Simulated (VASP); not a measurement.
# CaSe (P1) in VASP: single point with PBE

Aim: the single point of CaSe with PBE.

Everything below comes from runs of VASP 6.6.1. Logs are shortened: lines on timing, memory, paths and dates and some standing lists are left out, and cuts for length are marked.

### 1 The cell of the first run

The typed cell holds 16 atoms: a = 7.270 Å, b = 7.270 Å, c = 7.270 Å, α = 90.00°, β = 90.00°, γ = 90.00°.

### 2 Single point, PBE

File INCAR:

```
SYSTEM = CaSe
  ALGO = Normal
  EDIFF = 1E-6
  ENCUT = 520
  GGA = PE
  ISIF = 2
  ISMEAR = -1
  LASPH = .TRUE.
  LCHARG = .TRUE.
  LELF = .TRUE.
  LREAL = Auto
  LVHAR = .TRUE.
  LWAVE = .FALSE.
  NBANDS = 78
  NELM = 80
  PREC = Accurate
  SIGMA = 0.02
```

File KPOINTS:

```
k-points
0
G
  2 2 2
  0 0 0
```

File POSCAR:

```
CaSe
1.0
    7.2695698378      0.0000000000      0.0000000000
    0.0000000000      7.2695698378      0.0000000000
    0.0000000000      0.0000000000      7.2695698378
Ca Se
8 8
Direct
   -0.0261564307     -0.0029012721      0.0019463325
    0.0167458327     -0.0246868802      0.5023236700
    0.0055935909      0.4984154607      0.0051329034
   -0.0011581153      0.4779720228      0.5093711296
    0.4738266606      0.0102490246     -0.0168334582
    0.5125740701      0.0021651900      0.4755717432
    0.4952378312      0.5053487458      0.0090503292
    0.5032025390      0.5059253961      0.5100787368
    0.2575580181      0.2597973528      0.2414294159
    0.2289380303      0.2526113705      0.7386564982
    0.2467247774      0.7634916678      0.2615179498
    0.2714225249      0.7531228287      0.7612250963
    0.7580367371      0.2393546027      0.2814503534
    0.7257568354      0.2596496137      0.7860466475
    0.7442148739      0.7337754666      0.2182087848
    0.7775660907      0.7521599107      0.7131695706
```

Potentials or basis: VASP PAW PBE potentials, release 64 (Ca_sv, Se).

Run with:

```bash
> cat potpaw_PBE.64/Ca_sv/POTCAR potpaw_PBE.64/Se/POTCAR > POTCAR
> mpirun -np 1 vasp_std > vasp.out
```

OUTCAR:

```text
SYSTEM = CaSe
   EDIFF = 1E-6
   ENCUT = 520
   GGA = PE
   ISIF = 2
   ISMEAR = -1
   LASPH = .TRUE.
   LREAL = Auto
   NELM = 80
   PREC = Accurate

 ion  position               nearest neighbor table
   1  0.974  0.997  0.002-
   2  0.017  0.975  0.502-  16 2.83  11 2.87
   3  0.006  0.498  0.005-
   4  0.999  0.478  0.509-  10 2.87  16 2.96  13 2.97
   5  0.474  0.010  0.983-  12 2.87  14 2.95
   6  0.513  0.002  0.476-  13 2.85
   7  0.495  0.505  0.009-  15 2.89  14 2.94
   8  0.503  0.506  0.510-
   9  0.258  0.260  0.241-
  10  0.229  0.253  0.739-   4 2.87
  11  0.247  0.763  0.262-   2 2.87
  12  0.271  0.753  0.761-   5 2.87
  13  0.758  0.239  0.281-   6 2.85   4 2.97
  14  0.726  0.260  0.786-   7 2.94   5 2.95
  15  0.744  0.734  0.218-   7 2.89
  16  0.778  0.752  0.713-   2 2.83   4 2.96

  LATTYP: Found a simple cubic cell.
 ALAT       =     7.2695698378

  Lattice vectors:

 A1 = (   7.2695698378,   0.0000000000,   0.0000000000)
 A2 = (   0.0000000000,   7.2695698378,   0.0000000000)
 A3 = (   0.0000000000,   0.0000000000,   7.2695698378)

Analysis of symmetry for initial positions (statically):
=====================================================================
 Subroutine PRICEL returns:
 Original cell was already a primitive cell.

 Routine SETGRP: Setting up the symmetry group for a
 simple cubic supercell.

 Subroutine GETGRP returns: Found  1 space group operations
 (whereof  1 operations were pure point group operations)
 out of a pool of 48 trial point group operations.

The static configuration has the point symmetry C_1 .

Analysis of symmetry for dynamics (positions and initial velocities):
=====================================================================
 Subroutine PRICEL returns:
 Original cell was already a primitive cell.

 Routine SETGRP: Setting up the symmetry group for a
 simple cubic supercell.

 Subroutine GETGRP returns: Found  1 space group operations
 (whereof  1 operations were pure point group operations)
 out of a pool of 48 trial point group operations.

The dynamic configuration has the point symmetry C_1 .

 Subroutine INISYM returns: Found  1 space group operations
 (whereof  1 operations are pure point group operations),
 and found     1 'primitive' translations

----------------------------------------------------------------------------------------

                                     Primitive cell

  volume of cell :     384.1724

  direct lattice vectors                    reciprocal lattice vectors
     7.269569838  0.000000000  0.000000000     0.137559721  0.000000000  0.000000000
     0.000000000  7.269569838  0.000000000     0.000000000  0.137559721  0.000000000
     0.000000000  0.000000000  7.269569838     0.000000000  0.000000000  0.137559721

  length of vectors
     7.269569838  7.269569838  7.269569838     0.137559721  0.137559721  0.137559721

  position of ions in fractional coordinates (direct lattice)
     0.973843569  0.997098728  0.001946332
     0.016745833  0.975313120  0.502323670
     0.005593591  0.498415461  0.005132903
     0.998841885  0.477972023  0.509371130
     0.473826661  0.010249025  0.983166542
     0.512574070  0.002165190  0.475571743
[... 8 lines left out ...]
     0.744214874  0.733775467  0.218208785
     0.777566091  0.752159911  0.713169571

  ion indices of the primitive-cell ions
   primitive index   ion index
                 1           1
                 2           2
                 3           3
                 4           4
                 5           5
                 6           6
[... 8 lines left out ...]
                15          15
                16          16

----------------------------------------------------------------------------------------

 KPOINTS: k-points

Automatic generation of k-mesh.
 Grid dimensions read from file:
 generate k-points for:    2    2    2

 Generating k-lattice:

  Cartesian coordinates                     Fractional coordinates (reciprocal lattice)
     0.068779861  0.000000000  0.000000000     0.500000000  0.000000000  0.000000000
     0.000000000  0.068779861  0.000000000     0.000000000  0.500000000  0.000000000
     0.000000000  0.000000000  0.068779861     0.000000000  0.000000000  0.500000000

  Length of vectors
     0.068779861  0.068779861  0.068779861

  Shift w.r.t. Gamma in fractional coordinates (k-lattice)
     0.000000000  0.000000000  0.000000000

 Subroutine IBZKPT returns following result:
 ===========================================

 Found      8 irreducible k-points:

 Following reciprocal coordinates:
            Coordinates               Weight
  0.000000  0.000000  0.000000      1.000000
  0.500000  0.000000  0.000000      1.000000
  0.000000  0.500000  0.000000      1.000000
  0.000000  0.000000  0.500000      1.000000
  0.500000  0.500000  0.000000      1.000000
  0.000000  0.500000  0.500000      1.000000
  0.500000  0.000000  0.500000      1.000000
  0.500000  0.500000  0.500000      1.000000
   k-points           NKPTS =      8   k-points in BZ     NKDIM =      8   number of bands    NBANDS=     78
   number of dos      NEDOS =    301   number of ions     NIONS =     16
   total plane-waves  NPLWV = 157464
   dimension x,y,z NGX =    54 NGY =   54 NGZ =   54
   dimension x,y,z NGXF=   108 NGYF=  108 NGZF=  108
   ions per type =               8   8
   NGX,Y,Z   is equivalent  to a cutoff of  12.35, 12.35, 12.35 a.u.
   NGXF,Y,Z  is equivalent  to a cutoff of  24.70, 24.70, 24.70 a.u.
 SYSTEM =  CaSe
   PREC   = accura    normal or accurate (medium, high low for compatibility)
   ISTART =      0    job   : 0-new  1-cont  2-samecut
   ICHARG =      2    charge: 1-file 2-atom 10-const
   ISPIN  =      1    spin polarized calculation?
   LNONCOLLINEAR =      F non collinear calculations
   LSORBIT =      F    spin-orbit coupling
   LASPH  =      T    aspherical Exc in radial PAW
   ENCUT  =  520.0 eV  38.22 Ry    6.18 a.u.  13.52 13.52 13.52*2*pi/ulx,y,z
   NELM   =     80;   NELMIN=  2; NELMDL= -5     # of ELM steps
   EDIFF  = 0.1E-05   stopping-criterion for ELM
   LREAL  =      T    real-space projection
   EDIFFG = 0.1E-04   stopping-criterion for IOM
   NSW    =      0    number of steps for IOM
   IBRION =     -1    ionic relax: 0-MD 1-quasi-New 2-CG
   NFREE  =      0    steps in history (QN), initial steepest desc. (CG)
   ISIF   =      2    stress and relaxation
   ISYM   =      2    0-nonsym 1-usesym 2-fastsym
   POTIM  = 0.5000    time-step for ionic-motion
   TEBEG  =    0.0;   TEEND  =   0.0 temperature during run
   PSTRESS=    0.0 pullay stress
   NELECT =     128.0000    total number of electrons
   NUPDOWN=      -1.0000    fix difference up-down
   EMIN   =  10.00;   EMAX   =-10.00  energy-range for DOS
   EFERMI =   0.00;   METHOD = LEGACY
   ISMEAR =    -1;   SIGMA  =   0.02  broadening in eV -4-tet -1-fermi 0-gaus
   EFERMI_NEDOS =   21; number of points for ismear=-14 and -15
   IALGO  =     38    algorithm
   IMIX   =      4    mixing-type and parameters
     AMIX     =   0.40;   BMIX     =  1.00
     AMIX_MAG =   1.60;   BMIX_MAG =  1.00
  volume/ion in A,a.u.               =      24.01       162.03
  Fermi-wavevector in a.u.,A,eV,Ry     =   1.134931  2.144709 17.525233  1.288068
  Thomas-Fermi vector in A             =   2.271635
   LORBIT       =      0    0 simple, 1 ext, 2 COOP (PROOUT), +10 PAW based schemes
   GGA     = PE    functional components
   LHFCALC =     F    Hartree Fock is set to
   AEXX    =    0.0000 exact exchange contribution
   IVDW    =     0    specifies the selected vdW correction
   LEPSILON=     F    determine dielectric tensor
   LRPA    =     F    only Hartree local field effects (RPA)
 non-spin polarized calculation
  energy-cutoff  :      520.00
  volume of cell :      384.17
 maximum number of plane-waves:     10395
   NGX = 27   NGY = 27   NGZ = 27

 number of electron     128.0000000 magnetization

 Free energy of the ion-electron system (eV)
  ---------------------------------------------------
  ext. energy  EPLUGINS =         0.00000000
  ---------------------------------------------------
  free energy    TOTEN  =       -70.12373664 eV

  energy without entropy =      -70.12373664  energy(sigma->0) =      -70.12373664

 E-fermi :   4.3975     XC(G=0):  -9.5611

 val. band max:        3.8623192361   @ k =   0.0000   0.0000   0.0000
 cond. band min:       5.0857404970   @ k =   0.0000   0.0000   0.0000
 fundamental gap:      1.2234212608
 Fermi energy:         4.3975228934

 k-point     1 :       0.0000    0.0000    0.0000
  band No.  band energies     occupation
      1     -37.1231      2.00000
      2     -37.1041      2.00000
      3     -37.0572      2.00000
      4     -37.0262      2.00000
      5     -36.9213      2.00000
      6     -36.8979      2.00000
[... 68 lines left out ...]
     75       7.2137      0.00000
     76       7.2357      0.00000

 k-point     2 :       0.5000    0.0000    0.0000
  band No.  band energies     occupation
      1     -37.1230      2.00000
      2     -37.1039      2.00000
      3     -37.0571      2.00000
      4     -37.0261      2.00000
      5     -36.9215      2.00000
      6     -36.8981      2.00000
[... 68 lines left out ...]
     75       7.4873      0.00000
     76       7.5248      0.00000

 k-point     3 :       0.0000    0.5000    0.0000
  band No.  band energies     occupation
      1     -37.1226      2.00000
      2     -37.1037      2.00000
      3     -37.0578      2.00000
      4     -37.0267      2.00000
      5     -36.9210      2.00000
      6     -36.8976      2.00000
[... 384 lines left out ...]
     75       7.0403      0.00000
     76       7.0948      0.00000

 k-point     8 :       0.5000    0.5000    0.5000
  band No.  band energies     occupation
      1     -37.1223      2.00000
      2     -37.1034      2.00000
      3     -37.0574      2.00000
      4     -37.0262      2.00000
      5     -36.9215      2.00000
      6     -36.8980      2.00000
[... 68 lines left out ...]
     75       7.1151      0.00000
     76       7.1543      0.00000
 [bands above 76 left out]

------------------------ aborting loop because EDIFF is reached ----------------------------------------

  FORCE on cell =-STRESS in cart. coord.  units (eV):
  Direction    XX          YY          ZZ          XY          YZ          ZX
  --------------------------------------------------------------------------------------
  -------------------------------------------------------------------------------------
  Total        4.9159958      3.4577161      6.2780249      0.5547720      0.4303217     -0.6789616
  in kB       20.5019866     14.4202827     26.1822808      2.3136568      1.7946416     -2.8315855
  external PRESSURE =      20.3681833 kB  Pullay stress =       0.0000000 kB

 VOLUME and BASIS-vectors are now :
 -----------------------------------------------------------------------------
  energy-cutoff  :      520.00
  volume of cell :      384.17
      direct lattice vectors                 reciprocal lattice vectors
     7.269569838  0.000000000  0.000000000     0.137559721  0.000000000  0.000000000
     0.000000000  7.269569838  0.000000000     0.000000000  0.137559721  0.000000000
     0.000000000  0.000000000  7.269569838     0.000000000  0.000000000  0.137559721

 POSITION                                       TOTAL-FORCE (eV/Angst)
 -----------------------------------------------------------------------------------
      7.07942      7.24848      0.01415         0.069223      0.095721      0.009900
      0.12174      7.09011      3.65168         0.086953      0.365953     -0.123616
      0.04066      3.62327      0.03731        -0.064933     -0.018752     -0.020091
      7.26115      3.47465      3.70291         0.037324      0.060642     -0.242110
      3.44452      0.07451      7.14720         0.017725      0.015068      0.156397
      3.72619      0.01574      3.45720        -0.035172     -0.067674      0.258861
[... 8 lines left out ...]
      5.41012      5.33423      1.58628        -0.182089      0.127379     -0.213904
      5.65257      5.46788      5.18444        -0.121805      0.033977      0.005692
 -----------------------------------------------------------------------------------
    total drift:                                0.015276     -0.009243      0.001701

  FREE ENERGIE OF THE ION-ELECTRON SYSTEM (eV)
  ---------------------------------------------------
  free  energy   TOTEN  =       -70.1237366402 eV

  energy  without entropy=      -70.1237366402  energy(sigma->0) =      -70.12373664
```

Wall time 7.5 min (1 thread of Intel Xeon Platinum 8488C (Sapphire Rapids), shared host); peak memory 0.46 GiB.

What came out:

```yaml
Free_energy: -70.1237 eV
Pressure: 2.0 GPa
Largest_force: 0.430 eV/Å
Band_gap_on_the_k_mesh: 1.22 eV
```

Forces on the atoms (eV/Å):
```
Ca   0.069  0.096  0.010
Ca   0.087  0.366 -0.124
Ca  -0.065 -0.019 -0.020
Ca   0.037  0.061 -0.242
Ca   0.018  0.015  0.156
Ca  -0.035 -0.068  0.259
Ca  -0.038  0.022  0.021
Ca  -0.079 -0.072 -0.050
Se   0.160  0.129 -0.286
Se  -0.150 -0.264 -0.120
Se  -0.113 -0.139  0.093
Se   0.142 -0.205  0.187
Se   0.347 -0.124  0.222
Se  -0.076  0.042  0.102
Se  -0.182  0.127 -0.214
Se  -0.122  0.034  0.006
```

Stress tensor (GPa, compression positive):
```
 2.05  0.23 -0.28
 0.23  1.44  0.18
-0.28  0.18  2.62
```

Caveat: the k points lie up to 0.43 Å⁻¹ apart; the atoms stand as in a frame of molecular dynamics; the structure was generated, so it needn't be the stable form of CaSe.
